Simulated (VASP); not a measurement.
# YSb (Fm-3m) in VASP: relaxation of cell and atoms with LDA

Aim: the relaxation of cell and atoms of YSb with LDA.

All numbers are computed with VASP 6.6.1; they aren't measurements. Logs are shortened: lines on timing, memory, paths and dates and some standing lists are left out, and cuts for length are marked.

**1. The cell of the first run**

Symmetry: Fm-3m, No. 225, cubic system. The conventional cell has a = 6.190 Å, b = 6.190 Å, c = 6.190 Å, α = 90.00°, β = 90.00°, γ = 90.00°. Y (site symmetry m-3m) has 6 Sb at 3.10 Å within 4.1 Å. Sb (site symmetry m-3m) has 6 Y at 3.10 Å within 4.1 Å.

**2. Relaxation of cell and atoms, LDA**

Contents of INCAR:

```
PREC = Accurate ; ENCUT = 500
EDIFF = 1E-7 ; ISMEAR = -1
SIGMA = 0.05 ; LREAL = False
LASPH = True ; NELM = 120
ALGO = Normal ; ISIF = 3
LWAVE = False ; LCHARG = False
GGA = CA ; IBRION = 2
NSW = 80 ; EDIFFG = -0.02
GGA_COMPAT = False ; NELMIN = 4
```

Contents of KPOINTS:

```
Automatic mesh
0
Gamma
  6 6 6
```

Contents of POSCAR:

```
YSb
1.0
    0.0000000000      3.0950000000      3.0950000000
    3.0950000000      0.0000000000      3.0950000000
    3.0950000000      3.0950000000      0.0000000000
Y Sb
1 1
Direct
    0.0000000000      0.0000000000      0.0000000000
    0.5000000000      0.5000000000      0.5000000000
```

Potentials or basis: VASP PAW LDA potentials, release 64 (Y_sv, Sb).

Started as:

```sh
$ cat potpaw_LDA.64/Y_sv/POTCAR potpaw_LDA.64/Sb/POTCAR > POTCAR
$ mpirun -np 1 vasp_std > vasp.out
```

OUTCAR:

```text
PREC = Accurate
   ENCUT = 500
   EDIFF = 1E-7
   ISMEAR = -1
   LREAL = False
   LASPH = True
   NELM = 120
   ISIF = 3
   GGA = CA
   IBRION = 2
   NSW = 80
   EDIFFG = -0.02
   NELMIN = 4

 ion  position               nearest neighbor table
   1  0.000  0.000  0.000-   2 3.10   2 3.10   2 3.10   2 3.10   2 3.10   2 3.10
   2  0.500  0.500  0.500-   1 3.10   1 3.10   1 3.10   1 3.10   1 3.10   1 3.10

  LATTYP: Found a face centered cubic cell.
 ALAT       =     6.1900000000

  Lattice vectors:

 A1 = (   0.0000000000,   3.0950000000,   3.0950000000)
 A2 = (   3.0950000000,   0.0000000000,   3.0950000000)
 A3 = (   3.0950000000,   3.0950000000,   0.0000000000)

Analysis of symmetry for initial positions (statically):
=====================================================================
 Subroutine PRICEL returns:
 Original cell was already a primitive cell.

 Routine SETGRP: Setting up the symmetry group for a
 face centered cubic supercell.

 Subroutine GETGRP returns: Found 48 space group operations
 (whereof 48 operations were pure point group operations)
 out of a pool of 48 trial point group operations.

The static configuration has the point symmetry O_h .

Analysis of symmetry for dynamics (positions and initial velocities):
=====================================================================
 Subroutine PRICEL returns:
 Original cell was already a primitive cell.

 Routine SETGRP: Setting up the symmetry group for a
 face centered cubic supercell.

 Subroutine GETGRP returns: Found 48 space group operations
 (whereof 48 operations were pure point group operations)
 out of a pool of 48 trial point group operations.

The dynamic configuration has the point symmetry O_h .

 Subroutine INISYM returns: Found 48 space group operations
 (whereof 48 operations are pure point group operations),
 and found     1 'primitive' translations

----------------------------------------------------------------------------------------

                                     Primitive cell

  volume of cell :      59.2942

  direct lattice vectors                    reciprocal lattice vectors
     0.000000000  3.095000000  3.095000000    -0.161550889  0.161550889  0.161550889
     3.095000000  0.000000000  3.095000000     0.161550889 -0.161550889  0.161550889
     3.095000000  3.095000000  0.000000000     0.161550889  0.161550889 -0.161550889

  length of vectors
     4.376990976  4.376990976  4.376990976     0.279814347  0.279814347  0.279814347

  position of ions in fractional coordinates (direct lattice)
     0.000000000  0.000000000  0.000000000
     0.500000000  0.500000000  0.500000000

  ion indices of the primitive-cell ions
   primitive index   ion index
                 1           1
                 2           2

----------------------------------------------------------------------------------------

 KPOINTS: Automatic mesh

Automatic generation of k-mesh.
 Grid dimensions read from file:
 generate k-points for:    6    6    6

 Generating k-lattice:

  Cartesian coordinates                     Fractional coordinates (reciprocal lattice)
    -0.026925148  0.026925148  0.026925148     0.166666667  0.000000000  0.000000000
     0.026925148 -0.026925148  0.026925148     0.000000000  0.166666667  0.000000000
     0.026925148  0.026925148 -0.026925148     0.000000000  0.000000000  0.166666667

  Length of vectors
     0.046635724  0.046635724  0.046635724

  Shift w.r.t. Gamma in fractional coordinates (k-lattice)
     0.000000000  0.000000000  0.000000000

 Subroutine IBZKPT returns following result:
 ===========================================

 Found     16 irreducible k-points:

 Following reciprocal coordinates:
            Coordinates               Weight
  0.000000  0.000000  0.000000      1.000000
  0.166667  0.000000  0.000000      8.000000
  0.333333  0.000000  0.000000      8.000000
  0.500000  0.000000  0.000000      4.000000
  0.166667  0.166667  0.000000      6.000000
  0.333333  0.166667  0.000000     24.000000
[... 8 lines left out ...]
 -0.333333  0.333333  0.166667     24.000000
 -0.333333  0.500000  0.166667     12.000000
   k-points           NKPTS =     16   k-points in BZ     NKDIM =     16   number of bands    NBANDS=     12
   number of dos      NEDOS =    301   number of ions     NIONS =      2
   total plane-waves  NPLWV =  32768
   dimension x,y,z NGX =    32 NGY =   32 NGZ =   32
   dimension x,y,z NGXF=    64 NGYF=   64 NGZF=   64
   ions per type =               1   1
   NGX,Y,Z   is equivalent  to a cutoff of  12.15, 12.15, 12.15 a.u.
   NGXF,Y,Z  is equivalent  to a cutoff of  24.31, 24.31, 24.31 a.u.
 SYSTEM =  unknown system
   PREC   = accura    normal or accurate (medium, high low for compatibility)
   ISTART =      0    job   : 0-new  1-cont  2-samecut
   ICHARG =      2    charge: 1-file 2-atom 10-const
   ISPIN  =      1    spin polarized calculation?
   LNONCOLLINEAR =      F non collinear calculations
   LSORBIT =      F    spin-orbit coupling
   LASPH  =      T    aspherical Exc in radial PAW
   ENCUT  =  500.0 eV  36.75 Ry    6.06 a.u.   7.98  7.98  7.98*2*pi/ulx,y,z
   NELM   =    120;   NELMIN=  4; NELMDL= -5     # of ELM steps
   EDIFF  = 0.1E-06   stopping-criterion for ELM
   LREAL  =      F    real-space projection
   EDIFFG = -.2E-01   stopping-criterion for IOM
   NSW    =     80    number of steps for IOM
   IBRION =      2    ionic relax: 0-MD 1-quasi-New 2-CG
   NFREE  =      1    steps in history (QN), initial steepest desc. (CG)
   ISIF   =      3    stress and relaxation
   ISYM   =      2    0-nonsym 1-usesym 2-fastsym
   POTIM  = 0.5000    time-step for ionic-motion
   TEBEG  =    0.0;   TEEND  =   0.0 temperature during run
   PSTRESS=    0.0 pullay stress
   NELECT =      16.0000    total number of electrons
   NUPDOWN=      -1.0000    fix difference up-down
   EMIN   =  10.00;   EMAX   =-10.00  energy-range for DOS
   EFERMI =   0.00;   METHOD = LEGACY
   ISMEAR =    -1;   SIGMA  =   0.05  broadening in eV -4-tet -1-fermi 0-gaus
   EFERMI_NEDOS =   21; number of points for ismear=-14 and -15
   IALGO  =     38    algorithm
   IMIX   =      4    mixing-type and parameters
     AMIX     =   0.40;   BMIX     =  1.00
     AMIX_MAG =   1.60;   BMIX_MAG =  1.00
  volume/ion in A,a.u.               =      29.65       200.07
  Fermi-wavevector in a.u.,A,eV,Ry     =   1.057899  1.999139 15.226962  1.119150
  Thomas-Fermi vector in A             =   2.193189
   LORBIT       =      0    0 simple, 1 ext, 2 COOP (PROOUT), +10 PAW based schemes
   GGA     = CA    functional components
   LHFCALC =     F    Hartree Fock is set to
   AEXX    =    0.0000 exact exchange contribution
   IVDW    =     0    specifies the selected vdW correction
   LEPSILON=     F    determine dielectric tensor
   LRPA    =     F    only Hartree local field effects (RPA)
 conjugate gradient relaxation of ions
 non-spin polarized calculation
  energy-cutoff  :      500.00
  volume of cell :       59.29
 maximum number of plane-waves:      1524
   NGX = 15   NGY = 15   NGZ = 15

--------------------------------------- Ionic step        1  -------------------------------------------

 number of electron      15.9999999 magnetization

 Free energy of the ion-electron system (eV)
  ---------------------------------------------------
  ext. energy  EPLUGINS =         0.00000000
  ---------------------------------------------------
  free energy    TOTEN  =       -14.18302483 eV

  energy without entropy =      -14.17791915  energy(sigma->0) =      -14.18047199

 E-fermi :   4.7930     XC(G=0):  -9.8733

 val. band max:        4.7332287750   @ k =   0.1667   0.1667   0.0000
 cond. band min:       4.7983154197   @ k =   0.3333   0.3333   0.0000
 fundamental gap:      0.0650866447
 Fermi energy:         4.7930089672

 k-point     1 :       0.0000    0.0000    0.0000
  band No.  band energies     occupation
      1     -37.6782      2.00000
      2     -17.7634      2.00000
      3     -17.7634      2.00000
      4     -17.7634      2.00000
      5      -4.8859      2.00000
      6       5.7186      0.00000
      7       5.7186      0.00000
      8       5.7186      0.00000
      9       6.0165      0.00000
     10       6.0165      0.00000
     11       6.0165      0.00000
     12       6.6481      0.00000

 k-point     2 :       0.1667    0.0000    0.0000
  band No.  band energies     occupation
      1     -37.6769      2.00000
      2     -17.7896      2.00000
      3     -17.7645      2.00000
      4     -17.7645      2.00000
      5      -4.6029      2.00000
      6       3.7496      2.00000
      7       4.4966      1.99469
      8       4.4966      1.99469
      9       6.4037      0.00000
     10       6.4037      0.00000
     11       6.5756      0.00000
     12       8.2219      0.00000
[... 257 lines left out ...]
 VOLUME and BASIS-vectors are now :
 -----------------------------------------------------------------------------
  energy-cutoff  :      500.00
  volume of cell :       53.57
      direct lattice vectors                 reciprocal lattice vectors
    -0.000000000  2.992034386  2.992034386    -0.167110379  0.167110379  0.167110379
     2.992034386 -0.000000000  2.992034386     0.167110379 -0.167110379  0.167110379
     2.992034386  2.992034386  0.000000000     0.167110379  0.167110379 -0.167110379

 POSITION                                       TOTAL-FORCE (eV/Angst)
 -----------------------------------------------------------------------------------
      2.99203      2.99203      5.98407         0.000000      0.000000     -0.000000
      2.99203      2.99203      2.99203        -0.000000     -0.000000      0.000000
 -----------------------------------------------------------------------------------
    total drift:                               -0.000000     -0.000000     -0.000000

  FREE ENERGIE OF THE ION-ELECTRON SYSTEM (eV)
  ---------------------------------------------------
  free  energy   TOTEN  =       -14.2066976958 eV

  energy  without entropy=      -14.2021200959  energy(sigma->0) =      -14.20440890

--------------------------------------- Ionic step        3  -------------------------------------------

 number of electron      16.0000001 magnetization

 Free energy of the ion-electron system (eV)
  ---------------------------------------------------
  ext. energy  EPLUGINS =         0.00000000
  ---------------------------------------------------
  free energy    TOTEN  =       -14.22635626 eV

  energy without entropy =      -14.22108302  energy(sigma->0) =      -14.22371964

 E-fermi :   5.2627     XC(G=0): -10.1335

 val. band max:        5.2428365259   @ k =   0.1667   0.1667   0.0000
 cond. band min:       5.9678946918   @ k =   0.1667   0.1667   0.0000
 fundamental gap:      0.7250581659
 Fermi energy:         5.2626936158

 k-point     1 :       0.0000    0.0000    0.0000
  band No.  band energies     occupation
      1     -36.9477      2.00000
      2     -17.0566      2.00000
      3     -17.0566      2.00000
      4     -17.0566      2.00000
      5      -4.6237      2.00000
      6       6.3278      0.00000
      7       6.3278      0.00000
      8       6.3278      0.00000
      9       6.5128      0.00000
     10       6.5128      0.00000
     11       6.5128      0.00000
     12       7.2324      0.00000

 k-point     2 :       0.1667    0.0000    0.0000
  band No.  band energies     occupation
      1     -36.9459      2.00000
      2     -17.0918      2.00000
      3     -17.0578      2.00000
      4     -17.0578      2.00000
      5      -4.3084      2.00000
      6       4.2382      2.00000
      7       4.9831      1.99258
      8       4.9831      1.99258
      9       6.9359      0.00000
     10       6.9359      0.00000
     11       7.1678      0.00000
     12       8.9491      0.00000
[... 221 lines left out ...]
 VOLUME and BASIS-vectors are now :
 -----------------------------------------------------------------------------
  energy-cutoff  :      500.00
  volume of cell :       55.77
      direct lattice vectors                 reciprocal lattice vectors
    -0.000000000  3.032351279  3.032351279    -0.164888548  0.164888548  0.164888548
     3.032351279 -0.000000000  3.032351279     0.164888548 -0.164888548  0.164888548
     3.032351279  3.032351279  0.000000000     0.164888548  0.164888548 -0.164888548

 POSITION                                       TOTAL-FORCE (eV/Angst)
 -----------------------------------------------------------------------------------
      0.00000      0.00000      0.00000        -0.000000      0.000000     -0.000000
      3.03235      3.03235      3.03235         0.000000     -0.000000      0.000000
 -----------------------------------------------------------------------------------
    total drift:                                0.000000     -0.000000     -0.000000

  FREE ENERGIE OF THE ION-ELECTRON SYSTEM (eV)
  ---------------------------------------------------
  free  energy   TOTEN  =       -14.2263562582 eV

  energy  without entropy=      -14.2210830210  energy(sigma->0) =      -14.22371964

 reached required accuracy - stopping structural energy minimisation
```

Run time: 17 s. Hardware: 1 thread of AMD EPYC 9R45 (Zen 5), shared host; peak memory 0.14 GiB.

Results:

```yaml
Free_energy: -14.2264 eV
Relaxed_volume: 27.88 Å³/atom
Relaxed_cell: a = 4.288 Å, b = 4.288 Å, c = 4.288 Å, α = 60.00°, β = 60.00°, γ = 60.00°
Space_group_after_relaxing_to_0.1_Å: Fm-3m (No. 225)
Energy_gained_by_relaxing: 21.7 meV/atom
Ionic_steps: 3
Pressure_after_relaxing: 0.0 GPa
Band_gap_on_the_k_mesh: zero (bands 8 and 9 overlap by 1.45 eV)
```

The path:
```csv
step,energy change (eV),largest force (eV/Å),pressure (GPa),volume (Å³)
1,0.0000,0.0000,-3.73,59.29
2,-0.0237,0.0000,3.00,53.57
3,-0.0433,0.0000,-0.02,55.77
```

Final structure:
```
Y Sb
1.0
     0.00000    3.03235    3.03235
     3.03235    0.00000    3.03235
     3.03235    3.03235    0.00000
Y Sb
1 1
Direct
  0.00000 0.00000 0.00000
  0.50000 0.50000 0.50000
```

Caveat: spin-orbit coupling is left out, which moves the levels of the heavy elements.
